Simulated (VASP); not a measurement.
Input:

```yaml
crystal:
  lattice:
    - [7.14656, 0.00000, 0.00000]
    - [0.00000, 7.14656, 0.00000]
    - [0.00000, 0.00000, 7.14656]
  atoms:
    - { symbol: C, position: [0.49831, 0.00015, 0.00023] }
    - { symbol: C, position: [0.62087, 0.12921, 0.12928] }
    - { symbol: C, position: [0.74702, 0.25280, 0.00371] }
    - { symbol: C, position: [0.87061, 0.37892, 0.12929] }
    - { symbol: C, position: [0.74702, 0.00367, 0.25283] }
    - { symbol: C, position: [0.87059, 0.12922, 0.37897] }
    - { symbol: C, position: [0.99848, 0.00134, 0.00139] }
    - { symbol: C, position: [0.12122, 0.12654, 0.12660] }
    - { symbol: C, position: [0.24605, 0.24942, 0.99886] }
    - { symbol: C, position: [0.36877, 0.37460, 0.12198] }
    - { symbol: C, position: [0.49936, 0.50046, 0.99966] }
    - { symbol: C, position: [0.62520, 0.63106, 0.12199] }
    - { symbol: C, position: [0.75039, 0.75376, 0.99887] }
    - { symbol: C, position: [0.87325, 0.87858, 0.12660] }
    - { symbol: C, position: [0.24605, 0.99882, 0.24948] }
    - { symbol: C, position: [0.36877, 0.12190, 0.37466] }
    - { symbol: C, position: [0.48210, 0.24459, 0.24464] }
    - { symbol: C, position: [0.75520, 0.51771, 0.24467] }
    - { symbol: C, position: [0.87789, 0.63103, 0.37469] }
    - { symbol: C, position: [0.49938, 0.99960, 0.50052] }
    - { symbol: C, position: [0.62520, 0.12190, 0.63112] }
    - { symbol: C, position: [0.75520, 0.24462, 0.51777] }
    - { symbol: C, position: [0.87791, 0.37463, 0.63109] }
    - { symbol: C, position: [0.75039, 0.99883, 0.75383] }
    - { symbol: C, position: [0.87329, 0.12654, 0.87865] }
    - { symbol: C, position: [0.99965, 0.50149, 0.00022] }
    - { symbol: C, position: [0.12229, 0.62694, 0.12269] }
    - { symbol: C, position: [0.24998, 0.74983, 0.99781] }
    - { symbol: C, position: [0.37286, 0.87751, 0.12268] }
    - { symbol: C, position: [0.99616, 0.25279, 0.25285] }
    - { symbol: C, position: [0.12299, 0.37593, 0.37599] }
    - { symbol: C, position: [0.24530, 0.50177, 0.24537] }
    - { symbol: C, position: [0.36806, 0.63177, 0.35864] }
    - { symbol: C, position: [0.49804, 0.75451, 0.24537] }
    - { symbol: C, position: [0.62388, 0.87684, 0.37599] }
    - { symbol: C, position: [0.99964, 0.00017, 0.50158] }
    - { symbol: C, position: [0.12230, 0.12263, 0.62699] }
    - { symbol: C, position: [0.24530, 0.24531, 0.50182] }
    - { symbol: C, position: [0.36809, 0.35857, 0.63179] }
    - { symbol: C, position: [0.64124, 0.63175, 0.63180] }
    - { symbol: C, position: [0.75452, 0.75452, 0.50184] }
    - { symbol: C, position: [0.87719, 0.87753, 0.62701] }
    - { symbol: C, position: [0.24999, 0.99777, 0.74987] }
    - { symbol: C, position: [0.37288, 0.12260, 0.87758] }
    - { symbol: C, position: [0.49807, 0.24530, 0.75457] }
    - { symbol: C, position: [0.62388, 0.37594, 0.87691] }
    - { symbol: C, position: [0.75451, 0.50176, 0.75458] }
    - { symbol: C, position: [0.87719, 0.62693, 0.87760] }
    - { symbol: C, position: [0.00097, 0.75374, 0.24949] }
    - { symbol: C, position: [0.12365, 0.87614, 0.37497] }
    - { symbol: C, position: [0.00021, 0.50045, 0.50052] }
    - { symbol: C, position: [0.12712, 0.62352, 0.62359] }
    - { symbol: C, position: [0.25269, 0.74710, 0.49745] }
    - { symbol: C, position: [0.37629, 0.87270, 0.62357] }
    - { symbol: C, position: [0.00100, 0.24945, 0.75381] }
    - { symbol: C, position: [0.12368, 0.37492, 0.87623] }
    - { symbol: C, position: [0.25269, 0.49738, 0.74720] }
    - { symbol: C, position: [0.37629, 0.62354, 0.87277] }
    - { symbol: C, position: [0.50243, 0.74712, 0.74719] }
    - { symbol: C, position: [0.62490, 0.87615, 0.87623] }
    - { symbol: C, position: [0.00204, 0.74983, 0.74991] }
    - { symbol: C, position: [0.12478, 0.87505, 0.87512] }
    - { symbol: Ge, position: [0.56146, 0.43836, 0.43844] }
```

All values below come from PBE GGA, VASP's PBE PAW potentials (set 64) (plane waves; VASP 6.6.1). Run with PREC = Normal, LREAL = Auto, ISYM = 0, 400 eV cut-off, 1×1×1 Γ-centred mesh, Gaussian smearing of 0.050 eV, potentials C Ge. Starting moments (MAGMOM): 63*0.0317. The cell's moment is fixed (NUPDOWN = 2).

At this cut-off the stress carries a Pulay error, which pulls relaxed volumes low.  The supercell is sampled at Γ alone, which is coarse: total energies, pressure and levels can be off, energies of defects by several tenths of an eV.

Task: Estimate the cell moment, energy per atom (σ→0), pressure.

Result: 
The cell moment comes out as 2.00 μB and the energy per atom (σ→0) is -8.829 eV/atom. The pressure is 4.62 GPa.

Task: Give the moment on each site (PAW-sphere projection).

Result: 
| site | moment (μB) |
|---|---|
| C1 | 0.02 |
| C2 | 0.00 |
| C3 | 0.01 |
| C4 | 0.00 |
| C5 | 0.01 |
| C6 | 0.00 |
| C7 | 0.01 |
| C8 | 0.00 |
| C9 | 0.02 |
| C10 | 0.01 |
| C11 | 0.00 |
| C12 | 0.01 |
| C13 | 0.02 |
| C14 | 0.00 |
| C15 | 0.02 |
| C16 | 0.01 |
| C17 | 0.15 |
| C18 | 0.15 |
| C19 | 0.01 |
| C20 | 0.00 |
| C21 | 0.01 |
| C22 | 0.15 |
| C23 | 0.01 |
| C24 | 0.02 |
| C25 | 0.00 |
| C26 | 0.02 |
| C27 | 0.02 |
| C28 | 0.00 |
| C29 | 0.02 |
| C30 | 0.01 |
| C31 | 0.00 |
| C32 | 0.01 |
| C33 | 0.14 |
| C34 | 0.01 |
| C35 | 0.00 |
| C36 | 0.02 |
| C37 | 0.02 |
| C38 | 0.01 |
| C39 | 0.14 |
| C40 | 0.14 |
| C41 | 0.01 |
| C42 | 0.02 |
| C43 | 0.00 |
| C44 | 0.02 |
| C45 | 0.01 |
| C46 | 0.00 |
| C47 | 0.01 |
| C48 | 0.02 |
| C49 | 0.02 |
| C50 | 0.02 |
| C51 | 0.00 |
| C52 | 0.01 |
| C53 | 0.00 |
| C54 | 0.01 |
| C55 | 0.02 |
| C56 | 0.02 |
| C57 | 0.00 |
| C58 | 0.01 |
| C59 | 0.00 |
| C60 | 0.02 |
| C61 | 0.00 |
| C62 | 0.01 |
| Ge63 | 0.05 |

Only differences to runs with the same potentials and settings are physical.

The cell is a supercell with a defect, built from C (diamond): Ge_C-vac_C.
